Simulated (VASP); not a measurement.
OSZICAR of a VASP run on GeSe (space group Pnma):

**OSZICAR**
```
       N       E                     dE             d eps       ncg     rms          rms(c)
DAV:   1     0.769426282753E+03    0.76943E+03   -0.32790E+04  3864   0.311E+03
DAV:   2     0.421580724406E+02   -0.72727E+03   -0.69780E+03  3072   0.900E+02
DAV:   3    -0.112722835888E+03   -0.15488E+03   -0.14850E+03  3640   0.216E+02
DAV:   4    -0.124189827610E+03   -0.11467E+02   -0.11355E+02  3688   0.677E+01
DAV:   5    -0.124510623536E+03   -0.32080E+00   -0.32031E+00  3584   0.119E+01    0.741E+00
DAV:   6    -0.121509522166E+03    0.30011E+01   -0.16860E+00  4128   0.102E+01    0.515E+00
DAV:   7    -0.112911088226E+03    0.85984E+01   -0.22400E+00  3432   0.578E+00    0.143E+00
DAV:   8    -0.114285874306E+03   -0.13748E+01   -0.12138E+00  3240   0.518E+00    0.536E-01
DAV:   9    -0.113502775014E+03    0.78310E+00   -0.35447E-01  3384   0.279E+00    0.368E-01
DAV:  10    -0.114178860676E+03   -0.67609E+00   -0.19104E-01  3208   0.186E+00    0.195E-01
DAV:  11    -0.114319215671E+03   -0.14035E+00   -0.62041E-02  3424   0.124E+00    0.142E-01
DAV:  12    -0.114317120455E+03    0.20952E-02   -0.99915E-03  3704   0.637E-01    0.106E-01
DAV:  13    -0.114322500256E+03   -0.53798E-02   -0.55088E-03  3448   0.398E-01    0.290E-02
DAV:  14    -0.114324314106E+03   -0.18138E-02   -0.72646E-04  3528   0.141E-01    0.254E-02
DAV:  15    -0.114324381438E+03   -0.67332E-04   -0.19406E-04  3472   0.805E-02    0.189E-02
DAV:  16    -0.114324492220E+03   -0.11078E-03   -0.13023E-04  3368   0.804E-02    0.530E-03
DAV:  17    -0.114324555962E+03   -0.63742E-04   -0.31442E-05  3400   0.317E-02    0.541E-03
DAV:  18    -0.114324540454E+03    0.15508E-04   -0.58585E-06  2944   0.124E-02    0.395E-03
DAV:  19    -0.114324553642E+03   -0.13188E-04   -0.36239E-06  2856   0.106E-02    0.121E-03
DAV:  20    -0.114324555149E+03   -0.15078E-05   -0.12988E-06  2840   0.862E-03    0.729E-04
DAV:  21    -0.114324555504E+03   -0.35440E-06   -0.52305E-07  2856   0.467E-03    0.524E-04
DAV:  22    -0.114324555684E+03   -0.18002E-06   -0.22938E-07  2512   0.248E-03    0.188E-04
DAV:  23    -0.114324555698E+03   -0.14015E-07   -0.98503E-09  1800   0.807E-04
   1 F= -.11432456E+03 E0= -.11432456E+03  d E =0.000000E+00
       N       E                     dE             ncg
       N       E                     dE             ncg
```

Problem. Which electronic solver shows in the log?

Solution. It is blocked Davidson (ALGO = Normal, or the opening steps of other solvers). The INCAR had ALGO = Normal.

Problem. Can the final energy be trusted as converged?

Solution. The calculation finished and met its thresholds. It stopped with EDIFF = 1E-7, NELM = 100 (r2SCAN meta-GGA, plane waves, VASP's PBE PAW potentials (set 64)).

The structure comes from a computed database's GeSe entry (Pnma); how it stands against other phases isn't given here. It was relaxed first.
